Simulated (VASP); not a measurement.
Output of a VASP run:

OUTCAR:
```
 ion  position               nearest neighbor table
   1  0.250  0.250  0.250-   3 2.74   3 2.74   3 2.74   3 2.74   2 3.16   2 3.16   2 3.16   2 3.16
                             2 3.16   2 3.16
   2  0.750  0.750  0.750-   3 2.74   3 2.74   3 2.74   3 2.74   1 3.16   1 3.16   1 3.16   1 3.16
                             1 3.16   1 3.16
   3  0.000  0.000  0.000-   1 2.74   2 2.74   2 2.74   2 2.74   2 2.74   1 2.74   1 2.74   1 2.74
  LATTYP: Found a face centered cubic cell.
 ALAT       =     6.3281947586
 Subroutine PRICEL returns:
 Original cell was already a primitive cell.
 Subroutine GETGRP returns: Found 48 space group operations
The static configuration has the point symmetry O_h .
The dynamic configuration has the point symmetry O_h .
 Subroutine INISYM returns: Found 48 space group operations
 Subroutine IBZKPT returns following result:
 Found     16 irreducible k-points:

 Following reciprocal coordinates:
            Coordinates               Weight
  0.000000  0.000000  0.000000      1.000000
  0.166667  0.000000  0.000000      8.000000
  0.333333  0.000000  0.000000      8.000000
  0.500000  0.000000  0.000000      4.000000
  0.166667  0.166667  0.000000      6.000000
  0.333333  0.166667  0.000000     24.000000
  0.500000  0.166667  0.000000     24.000000
 -0.333333  0.166667  0.000000     24.000000
 -0.166667  0.166667  0.000000     12.000000
  0.333333  0.333333  0.000000      6.000000
  0.500000  0.333333  0.000000     24.000000
 -0.333333  0.333333  0.000000     12.000000
  0.500000  0.500000  0.000000      3.000000
  0.500000  0.333333  0.166667     24.000000
 -0.333333  0.333333  0.166667     24.000000
 -0.333333  0.500000  0.166667     12.000000
   k-points           NKPTS =     16   k-points in BZ     NKDIM =     16   number of bands    NBANDS=      8
   number of dos      NEDOS =    301   number of ions     NIONS =      3
   total plane-waves  NPLWV =  46656
   dimension x,y,z NGX =    36 NGY =   36 NGZ =   36
   dimension x,y,z NGXF=    72 NGYF=   72 NGZF=   72
   ions per type =               2   1
   PREC   = accura    normal or accurate (medium, high low for compatibility)
   ISTART =      0    job   : 0-new  1-cont  2-samecut
   ICHARG =      2    charge: 1-file 2-atom 10-const
   ISPIN  =      1    spin polarized calculation?
   LNONCOLLINEAR =      F non collinear calculations
   LSORBIT =      F    spin-orbit coupling
   INIWAV =      1    electr: 0-lowe 1-rand  2-diag
   ENCUT  =  520.0 eV  38.22 Ry    6.18 a.u.   8.32  8.32  8.32*2*pi/ulx,y,z
   NELM   =    100;   NELMIN=  2; NELMDL= -5     # of ELM steps
   EDIFF  = 0.1E-06   stopping-criterion for ELM
   LREAL  =      F    real-space projection
   NLSPLINE    = F    spline interpolate recip. space projectors
   LMAXMIX     =    2 max onsite mixed and CHGCAR
   VOSKOWN=      0    Vosko Wilk Nusair interpolation
   EDIFFG = 0.1E-05   stopping-criterion for IOM
   NSW    =      0    number of steps for IOM
   NBLOCK =      1;   KBLOCK =      1    inner block; outer block
   IBRION =     -1    ionic relax: 0-MD 1-quasi-New 2-CG
   NFREE  =      0    steps in history (QN), initial steepest desc. (CG)
   ISIF   =      2    stress and relaxation
   ISYM   =      2    0-nonsym 1-usesym 2-fastsym
   TEIN   =    0.0    initial temperature
   TEBEG  =    0.0;   TEEND  =   0.0 temperature during run
   SMASS  =  -3.00    Nose mass-parameter (am)
   PSTRESS=    0.0 pullay stress
   NELECT =       8.0000    total number of electrons
   EFERMI =   0.00;   METHOD = LEGACY
   ISMEAR =     0;   SIGMA  =   0.05  broadening in eV -4-tet -1-fermi 0-gaus
   IALGO  =     38    algorithm
   LDIAG  =      T    sub-space diagonalisation (order eigenvalues)
   IMIX   =      4    mixing-type and parameters
     AMIX     =   0.40;   BMIX     =  1.00
     AMIX_MAG =   1.60;   BMIX_MAG =  1.00
     AMIN     =   0.10
   METAGGA = R2SCAN    functional components
   VOSKOWN =     0    Vosko Wilk Nusair interpolation
   LHFCALC =     F    Hartree Fock is set to
   LHFONE  =     F    Hartree Fock one center treatment
   AEXX    =    0.0000 exact exchange contribution
...
```

OSZICAR:
```
       N       E                     dE             d eps       ncg     rms          rms(c)
DAV:   1    -0.288738042156E+01   -0.28874E+01   -0.30685E+03   256   0.783E+02
DAV:   2    -0.184728922878E+02   -0.15586E+02   -0.15336E+02   376   0.712E+01
DAV:   3    -0.187309094161E+02   -0.25802E+00   -0.25802E+00   312   0.105E+01
DAV:   4    -0.187324168820E+02   -0.15075E-02   -0.15075E-02   424   0.972E-01
DAV:   5    -0.187324177012E+02   -0.81914E-06   -0.81921E-06   320   0.230E-02    0.422E+00
DAV:   6    -0.177315136156E+02    0.10009E+01   -0.11008E+00   304   0.571E+00    0.290E+00
DAV:   7    -0.176380217690E+02    0.93492E-01   -0.65036E-01   320   0.368E+00    0.130E+00
DAV:   8    -0.176398038689E+02   -0.17821E-02   -0.23692E-01   256   0.297E+00    0.618E-01
DAV:   9    -0.176676963195E+02   -0.27892E-01   -0.48546E-02   256   0.154E+00    0.155E-01
DAV:  10    -0.176688127532E+02   -0.11164E-02   -0.39888E-03   288   0.559E-01    0.597E-02
DAV:  11    -0.176681622144E+02    0.65054E-03   -0.17954E-04   336   0.159E-01    0.450E-02
DAV:  12    -0.176693294685E+02   -0.11673E-02   -0.75025E-04   256   0.266E-01    0.122E-02
DAV:  13    -0.176693549670E+02   -0.25498E-04   -0.10157E-04   280   0.767E-02    0.775E-03
DAV:  14    -0.176693529066E+02    0.20604E-05   -0.78080E-06   288   0.339E-02    0.418E-03
DAV:  15    -0.176693556654E+02   -0.27589E-05   -0.73907E-06   288   0.350E-02    0.275E-03
DAV:  16    -0.176693574069E+02   -0.17415E-05   -0.62289E-07   336   0.968E-03    0.183E-03
DAV:  17    -0.176693573342E+02    0.72714E-07   -0.11328E-06   256   0.113E-02    0.456E-04
DAV:  18    -0.176693574818E+02   -0.14765E-06   -0.21895E-07   256   0.452E-03    0.238E-04
DAV:  19    -0.176693574180E+02    0.63831E-07   -0.15707E-08   144   0.108E-03
   1 F= -.17669357E+02 E0= -.17669357E+02  d E =-.459184E-11
```

OUTCAR:
```
------------------------ aborting loop because EDIFF is reached ----------------------------------------
  FORCE on cell =-STRESS in cart. coord.  units (eV):
  Direction    XX          YY          ZZ          XY          YZ          ZX
  --------------------------------------------------------------------------------------
  Total       -0.0071857     -0.0071857     -0.0071857      0.0000000     -0.0000000     -0.0000000
  in kB       -0.1817202     -0.1817202     -0.1817202      0.0000000     -0.0000000     -0.0000000
  external PRESSURE =      -0.1817202 kB  Pullay stress =       0.0000000 kB
  volume of cell :       63.35
      direct lattice vectors                 reciprocal lattice vectors
     0.000000000  3.164097379  3.164097379    -0.158022949  0.158022949  0.158022949
     3.164097379  0.000000000  3.164097379     0.158022949 -0.158022949  0.158022949
     3.164097379  3.164097379  0.000000000     0.158022949  0.158022949 -0.158022949
 POSITION                                       TOTAL-FORCE (eV/Angst)
 -----------------------------------------------------------------------------------
      1.58205      1.58205      1.58205         0.000000      0.000000      0.000000
      4.74615      4.74615      4.74615        -0.000000      0.000000     -0.000000
      0.00000      0.00000      0.00000        -0.000000     -0.000000      0.000000
 -----------------------------------------------------------------------------------
    total drift:                               -0.000000     -0.000000     -0.000000
  FREE ENERGIE OF THE ION-ELECTRON SYSTEM (eV)
  ---------------------------------------------------
  free  energy   TOTEN  =       -17.6693574180 eV

  energy  without entropy=      -17.6693574180  energy(sigma->0) =      -17.66935742
```
(Selected blocks of OUTCAR.)

**POSCAR**
```
Mg2Si
1
    0.0000000000     3.1640973793     3.1640973793
    3.1640973793     0.0000000000     3.1640973793
    3.1640973793     3.1640973793     0.0000000000
Mg Si
2 1
Direct
  0.2500000000   0.2500000000   0.2500000000
  0.7500000000   0.7500000000   0.7500000000
  1.0000000000   0.0000000000   0.0000000000
```

Reconstruct the remaining input files.

One answer among several that fit: the input of the run itself, r2SCAN meta-GGA, plane waves, VASP's PBE PAW potentials (set 64).

File KPOINTS:
```
K-points
0
G
 6 6 6
0 0 0
```

### INCAR
```
SYSTEM = Mg2Si
PREC = Accurate
ENCUT = 520
EDIFF = 1E-7
NELM = 100
ALGO = Normal
LREAL = .FALSE.
LASPH = .TRUE.
ISMEAR = 0
SIGMA = 0.05
METAGGA = R2SCAN
LMIXTAU = .TRUE.
LWAVE = .FALSE.
LCHARG = .FALSE.
ISIF = 2
```

POTCAR, in this order: Mg Si (PBE.64 set). Program: vasp_std.

The compound is Mg2Si in the antifluorite structure. It was relaxed first.
